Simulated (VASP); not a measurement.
Wanted: the native input for a VASP 6.6.1 run.

```
Task                   : relaxation of cell and atoms
Functional             : PBE
Potentials or basis    : VASP PAW PBE potentials, release 64 (Mo_sv, S, Se)
Cutoff                 : 600 eV
k mesh                 : 12 × 12 × 1
Occupations            : gaussian, width 0.03 eV
Spin                   : collinear spin, ferromagnetic start
Starting moments       : [1.0, 0.0, 0.0] μB
Further INCAR settings : ALGO = Normal; EDIFF = 1e-06; AMIX = 0.2; BMIX = 0.0001; IBRION = 2; EDIFFG = -0.01; NSW = 90; ISIF = 3
```

The structure of MoSeS lies in POSCAR:

```
MoSeS
1.0
    3.4394182400      0.0000000000      0.0000000000
   -1.7197091200      2.9786235700      0.0000000000
    0.0000000000      0.0000000000     21.2290008000
Mo S Se
1 1 1
Direct
    0.0000000000      0.0000000000      0.5000000000
    0.3333333300      0.6666666700      0.5760516400
    0.3333333300      0.6666666700      0.4239483600
```

The cell was built by a generator and needn't be a form met in nature.

The input as run:

INCAR

```
ALGO = Normal
AMIX = 0.2
AMIX_MAG = 0.8
BMIX = 1E-4
BMIX_MAG = 1E-4
EDIFF = 1E-6
EDIFFG = -0.01
ENCUT = 600
GGA = PE
IBRION = 2
ISIF = 3
ISMEAR = 0
ISPIN = 2
KPAR = 4
LASPH = True
LATTICE_CONSTRAINTS = .TRUE. .TRUE. .FALSE.
LCHARG = False
LMAXMIX = 4
LORBIT = 11
LREAL = False
LWAVE = False
MAGMOM = 1 0 0
NELM = 150
NSW = 90
PREC = Accurate
SIGMA = 0.03
```

KPOINTS

```
k-points
0
Gamma
  12 12 1
```

Potentials or basis: VASP PAW PBE potentials, release 64 (Mo_sv, S, Se).

Launch:

```sh
$ cat potpaw_PBE.64/Mo_sv/POTCAR potpaw_PBE.64/S/POTCAR potpaw_PBE.64/Se/POTCAR > POTCAR
$ mpirun -np 4 vasp_std > vasp.out
```

It gave:

The relaxed volume is 64.82 Å³/atom, the relaxed cell is a = 3.252 Å, b = 3.252 Å, c = 21.229 Å, α = 90.00°, β = 90.00°, γ = 120.00° and the space group after relaxing (to 0.05 Å) is P3m1 (No. 156). The energy gained by relaxing is 129.2 meV/atom, the ionic steps are 8 and the largest force after relaxing is 0.008 eV/Å. The band gap on the k mesh is 1.56 eV, indirect (least direct gap 1.57 eV), the net moment is 0.00 μB per cell and the valence electrons inside the program's atomic spheres are Mo 12.40; S 3.69; Se 3.87.

It took 12 min on 4 MPI ranks on Intel(R) Xeon(R) Platinum 8175M CPU @ 2.50GHz (Skylake/Cascade Lake) (shared host), peak memory 0.62 GiB a rank.
